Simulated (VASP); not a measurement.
Calculation: PBE GGA, VASP's PBE PAW potentials (set 64) (plane waves; VASP).

A VASP calculation is set up with these files.

INCAR:
```
SYSTEM = GeSe
PREC = Accurate; ENCUT = 300; LREAL = .False.
LASPH = .True.
EDIFF = 1E-6; NELM = 100; ALGO = Normal
LMAXMIX = 4
ISMEAR = 0; SIGMA = 0.01
GGA = PE
ISIF = 2
LWAVE = .False.; LCHARG = .False.
```

**KPOINTS**
```
Automatic mesh
0
Gamma
1 3 3
0 0 0
```

File POSCAR:
```
GeSe
1
   11.1412180000     0.0000000000     0.0000000000
    0.0000000000     3.7485610000     0.0000000000
    0.0000000000     0.0000000000     4.6167840000
Ge Se
4 4
Direct
  0.1291000000   0.2500000000   0.1190000000
  0.8709000000   0.7500000000   0.8810000000
  0.3709000000   0.7500000000   0.6190000000
  0.6291000000   0.2500000000   0.3810000000
  0.8492800000   0.2500000000   0.5154700000
  0.1507200000   0.7500000000   0.4845300000
  0.6507200000   0.7500000000   0.0154700000
  0.3492800000   0.2500000000   0.9845300000
```

POTCAR, in this order: Ge_d Se (PBE.64 set). Program: vasp_std.

The run wrote:

**OSZICAR**
```
       N       E                     dE             d eps       ncg     rms          rms(c)
DAV:   1     0.747114590704E+03    0.74711E+03   -0.28103E+04   464   0.253E+03
DAV:   2     0.102580047011E+03   -0.64453E+03   -0.62351E+03   384   0.731E+02
DAV:   3    -0.255742420661E+02   -0.12815E+03   -0.12373E+03   464   0.184E+02
DAV:   4    -0.333459871841E+02   -0.77717E+01   -0.77062E+01   440   0.530E+01
DAV:   5    -0.335855046741E+02   -0.23952E+00   -0.23918E+00   456   0.882E+00    0.724E+00
DAV:   6    -0.332047117541E+02    0.38079E+00   -0.73758E-01   528   0.417E+00    0.456E+00
DAV:   7    -0.331850719000E+02    0.19640E-01   -0.33944E-01   480   0.207E+00    0.112E+00
DAV:   8    -0.331822263898E+02    0.28455E-02   -0.34241E-02   496   0.126E+00    0.240E-01
DAV:   9    -0.331828504160E+02   -0.62403E-03   -0.50158E-03   424   0.444E-01    0.856E-02
DAV:  10    -0.331829374660E+02   -0.87050E-04   -0.44067E-04   504   0.102E-01    0.381E-02
DAV:  11    -0.331829847887E+02   -0.47323E-04   -0.84052E-05   496   0.683E-02    0.108E-02
DAV:  12    -0.331829854165E+02   -0.62778E-06   -0.93066E-06   408   0.183E-02
   1 F= -.33182985E+02 E0= -.33182985E+02  d E =-.906711E-60
```

### OUTCAR
```
------------------------ aborting loop because EDIFF is reached ----------------------------------------
  FORCE on cell =-STRESS in cart. coord.  units (eV):
  Direction    XX          YY          ZZ          XY          YZ          ZX
  --------------------------------------------------------------------------------------
  Total        3.9752773      7.2537512      2.0993810      0.0000000      0.0000000      0.0000000
  in kB       33.0324811     60.2748900     17.4447614      0.0000000      0.0000000      0.0000000
  external PRESSURE =      36.9173775 kB  Pullay stress =       0.0000000 kB
  volume of cell :      192.81
      direct lattice vectors                 reciprocal lattice vectors
    11.141218000  0.000000000  0.000000000     0.089756793  0.000000000  0.000000000
     0.000000000  3.748561000  0.000000000     0.000000000  0.266769035  0.000000000
     0.000000000  0.000000000  4.616784000     0.000000000  0.000000000  0.216600993
  FREE ENERGIE OF THE ION-ELECTRON SYSTEM (eV)
  ---------------------------------------------------
  free  energy   TOTEN  =       -33.1829854165 eV

  energy  without entropy=      -33.1829854165  energy(sigma->0) =      -33.18298542
```
(Selected blocks of OUTCAR.)

At this cut-off the stress carries a Pulay error, which pulls relaxed volumes low.

The structure comes from a computed database's GeSe entry; how it stands against other phases isn't given here. The cell was not relaxed at this level, and its volume differs by -5.9 % from the start's. The k-mesh is coarse (spacing up to 0.56 per Å, 2π included), so the numbers may not be converged in it.
